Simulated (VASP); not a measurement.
CsSnI$_{3}$ (cubic perovskite): the bulk modulus from VASP (plane waves, PAW) at several levels of theory. Static lattice, third-order Birch-Murnaghan fit over five volumes.

```tsv
level	bulk modulus (GPa)
LDA	19.8
PBE	15.4
PBEsol	17.2
SCAN	17.4
r2SCAN	17.4
```

The cell of the LDA run:

```yaml
crystal:
  lattice:
    - [6.05305, 0.00000, 0.00000]
    - [0.00000, 6.05305, 0.00000]
    - [0.00000, 0.00000, 6.05305]
  atoms:
    - { symbol: Cs, position: [0.00000, 0.00000, 0.00000] }
    - { symbol: Sn, position: [0.50000, 0.50000, 0.50000] }
    - { symbol: I, position: [0.50000, 0.00000, 0.50000] }
    - { symbol: I, position: [0.00000, 0.50000, 0.50000] }
    - { symbol: I, position: [0.50000, 0.50000, 0.00000] }
```

Only levels that ran to the end are used. Left out are those held back, those with too coarse a band path, GW runs whose mesh misses a band edge, hybrids' fits of cells that aren't cubic and levels without matching references; a question may draw on a part of the rest.

The compound is CsSnI3 in the cubic perovskite structure, the ideal cubic form; the compound distorts at low or room temperature.
